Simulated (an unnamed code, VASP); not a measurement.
# Al31O46 (amorphous Al2O3) in two plane-wave programs, part 2 of 2

Wanted: the spread between two codes on one cell, functional and k mesh. Of the first pair: The structure shown is the start of the unnamed-code relaxation below; VASP solves that cell, so the two are compared at the walk's first step.

VASP 6.6.1 and the unnamed code.

So far. Step 3 (VASP: single point, PBE, start cell, pair 1): The run ends at a pressure of -0.89 GPa, with forces up to 1.1 eV/Å.

## 6. VASP: single point, PBE, relaxed atoms in a fixed cell, pair 2

Level of this step: PBE, zero-moment start; plane waves and PAW (Al, O) (VASP).

The same cell, functional, mesh and smearing now go to VASP, with its own data sets.

Input file INCAR:

```
SYSTEM = Al31O46
PREC = Accurate
ENCUT = 520
EDIFF = 1E-06
NELM = 200
ISMEAR = -1
SIGMA = 0.025
LREAL = Auto
ALGO = Normal
GGA = PE
NBANDS = 476
ISPIN = 2
MAGMOM = -0 0 0 0 -0 0 -0 -0 -0 0 0 -0 0 -0 0 0 0 0 0 0 0 0 0 -0 -0 -0 0 -0 0 0 -0 -0 -0 0 -0 -0 0 0 -0 0 -0 -0 -0 0 0 -0 0 -0 -0 0 -0 -0 -0 0 0 -0 -0 0 0 -0 0 0 -0 0 0 0 -0 -0 -0 -0 -0 -0 -0 0 0 0 0 0 -0 -0 0 -0 0 -0 0 -0 -0 -0 0 -0 0 -0 0 0 0 -0 -0 0 -0 0 -0 0 0 -0 0 -0 0 -0 0 0 -0 -0 0 0 -0 -0 -0 -0 0 -0 0 -0 0 0 -0 0 -0 -0 -0 0 -0 -0 -0 0 -0 0 -0 -0 0 -0 -0 0 -0 -0 -0 0 -0 -0 -0 0 -0 -0 0 -0
LORBIT = 11
LWAVE = .FALSE.
LCHARG = .FALSE.
ISIF = 2
LASPH = .TRUE.
GGA_COMPAT = .FALSE.
```

Input file POSCAR:

```
Al31O46
1.0
   12.2588000000      0.0000000000      0.0000000000
    0.0000000000     12.2588000000      0.0000000000
    0.0000000000      0.0000000000     12.2588000000
Al O
62 92
Direct
    0.9303000000      0.9945400000      0.3708400000
    0.4048800000      0.7785300000      0.9025300000
    0.0169200000      0.5278400000      0.2427800000
[... 1 atom line left out ...]
    0.2367000000      0.6322600000      0.0244500000
[... 2 atom lines left out ...]
    0.8864700000      0.8251900000      0.5768000000
[... 6 atom lines left out ...]
    0.3630200000      0.5611700000      0.3807900000
    0.1394300000      0.0936000000      0.2202200000
[... 3 atom lines left out ...]
    0.2995600000      0.9931000000      0.5668700000
[... 4 atom lines left out ...]
    0.4030000000      0.7530500000      0.2073900000
[... 1 atom line left out ...]
    0.1351500000      0.8475100000      0.6952600000
    0.5315900000      0.9824800000      0.1944200000
[... 15 atom lines left out ...]
    0.1083600000      0.5776400000      0.4431000000
[... 5 atom lines left out ...]
    0.2527400000      0.2088600000      0.4232300000
[... 1 atom line left out ...]
    0.1179800000      0.8333900000      0.4552500000
[... 3 atom lines left out ...]
    0.3230500000      0.9596500000      0.0763400000
    0.3324500000      0.9800300000      0.3283000000
    0.2051100000      0.7392600000      0.2777400000
    0.0587500000      0.6486000000      0.6409500000
    0.5365800000      0.9737700000      0.4797700000
[... 5 atom lines left out ...]
    0.3264000000      0.8896800000      0.2118700000
[... 7 atom lines left out ...]
    0.5293900000      0.8353400000      0.1924100000
[... 4 atom lines left out ...]
    0.8233300000      0.9276600000      0.2872300000
    0.8922400000      0.1047200000      0.4684600000
[... 1 atom line left out ...]
    0.3457900000      0.4768400000      0.2600200000
[... 1 atom line left out ...]
    0.2796800000      0.1346600000      0.5446700000
    0.4393600000      0.0613100000      0.2756100000
[... 2 atom lines left out ...]
    0.1853900000      0.9063400000      0.5664900000
[... 4 atom lines left out ...]
    0.3591000000      0.0167000000      0.6940600000
    0.4877500000      0.6366400000      0.1585000000
[... 3 atom lines left out ...]
    0.3450500000      0.6985200000      0.3337200000
[... 4 atom lines left out ...]
    0.9769400000      0.8879600000      0.4592800000
[... 3 atom lines left out ...]
    0.4550300000      0.0198300000      0.0734700000
[... 2 atom lines left out ...]
    0.2727600000      0.7091200000      0.1415200000
[... 1 atom line left out ...]
    0.2286100000      0.0828800000      0.3352800000
[... 5 atom lines left out ...]
    0.1359500000      0.7011300000      0.5128600000
[... 5 atom lines left out ...]
    0.2508500000      0.5170200000      0.4605100000
[... 3 atom lines left out ...]
    0.0051100000      0.7959500000      0.6549700000
    0.0129800000      0.0525700000      0.2694500000
[... 4 atom lines left out ...]
    0.0834300000      0.1994900000      0.1314000000
    0.1749900000      0.7139900000      0.7317300000
[... 5 atom lines left out ...]
    0.1099300000      0.6300100000      0.2979800000
    0.9701200000      0.5880800000      0.5243000000
[... 1 atom line left out ...]
    0.3862300000      0.9458300000      0.4588400000
[... 1 atom line left out ...]
    0.3202000000      0.8896000000      0.9485600000
[... 1 atom line left out ...]
    0.1053200000      0.6562400000      0.9912200000
    0.2104500000      0.0455400000      0.1024100000
[... 4 atom lines left out ...]
    0.6601900000      0.0745200000      0.7504300000
```

Input file KPOINTS:

```
Automatic mesh
0
Gamma
1 1 1
0 0 0
```

PAW data sets: Al and O (PBE family, release 64).

The run is started by

```console
$ export OMP_NUM_THREADS=3
$ mpirun -np 1 vasp_gam
```

What it wrote:

```text
[... set-up lines as in an earlier step ...]
 entering main loop
       N       E                     dE             d eps       ncg     rms          rms(c)
DAV:   1     0.633992330468E+04    0.63399E+04   -0.42669E+05  1928   0.151E+03
DAV:   2    -0.697179439462E+03   -0.70371E+04   -0.67910E+04  2360   0.359E+02
DAV:   3    -0.128207761642E+04   -0.58490E+03   -0.58050E+03  2248   0.109E+02
DAV:   4    -0.129381075079E+04   -0.11733E+02   -0.11683E+02  2248   0.169E+01
[...]
DAV:  17    -0.112848684091E+04    0.78906E-06   -0.10035E-04  2288   0.193E-02    0.148E-02
DAV:  18    -0.112848683875E+04    0.21609E-05   -0.16893E-05  2136   0.768E-03    0.912E-03
DAV:  19    -0.112848683863E+04    0.12046E-06   -0.74674E-06  2128   0.638E-03
   1 F= -.11284868E+04 E0= -.11284868E+04  d E =-.613744E-11  mag=    -0.0000
```

Hardware: 1 × NVIDIA H100 80GB HBM3 (shared with other runs) with 1 MPI rank × 3 threads of AMD EPYC 7R13 (Zen 3), shared host.

From OUTCAR (step 6):

```text
 magnetization (x)
# of ion       s       p       d       tot
------------------------------------------
    1        0.000   0.000   0.000   0.000
    2       -0.000  -0.000   0.000  -0.000
    3        0.000   0.000   0.000   0.000
    4       -0.000  -0.000   0.000  -0.000
    5        0.000  -0.000   0.000   0.000
    6       -0.000  -0.000   0.000  -0.000
    7       -0.000  -0.000   0.000  -0.000
    8       -0.000  -0.000   0.000  -0.000
    9       -0.000  -0.000   0.000  -0.000
   10       -0.000  -0.000   0.000  -0.000
   11        0.000   0.000   0.000   0.000
   12        0.000   0.000   0.000   0.000
   13        0.000  -0.000   0.000   0.000
[...]
--------------------------------------------------
tot          0.000   0.000   0.000   0.000

[... 1 part as in an earlier step ...]
```

The run ends at a pressure of -0.80 GPa, with forces up to 0.047 eV/Å.

## 7. Differences

The two programs side by side:

| quantity | unnamed code | VASP | difference |
| --- | --- | --- | --- |
| gap on the k mesh (eV) | 2.522 | 2.527 | -0.005 |

The largest component of a force difference here is 39 meV/Å. A gap on the mesh is an upper bound, since the band edges may lie between its points.

## 8. Results

```json
{
 "r.m.s. force difference (single point, PBE, start cell, pair 1)": "9.7 meV/Å",
 "difference in gap on the k mesh (single point, PBE, relaxed atoms in a fixed cell, pair 2)": "-0.0054 eV",
 "r.m.s. force difference (single point, PBE, relaxed atoms in a fixed cell, pair 2)": "9.1 meV/Å"
}
```

In words: The r.m.s. force difference is 9.7 meV/Å (single point, PBE, start cell, pair 1), within the 12 meV/Å picked in this series as the mark of a large difference. How closely two codes agree says nothing of how well the functional describes the real material.

[Lines on the potential files, build, host, timing and source positions are cut from VASP's logs without a mark.]

[Logs are printed without paths, hosts, clocks, repeated set-up lines and the standing remarks that a program may print on its own settings, such as how far it seeks lower states.]

[Hosts, paths, dates, database ids (printed as entryN), source tags and the programs' standing remarks are cut or masked in the printed files.]

[VASP runs that did not converge can be left out without a line of their own.]
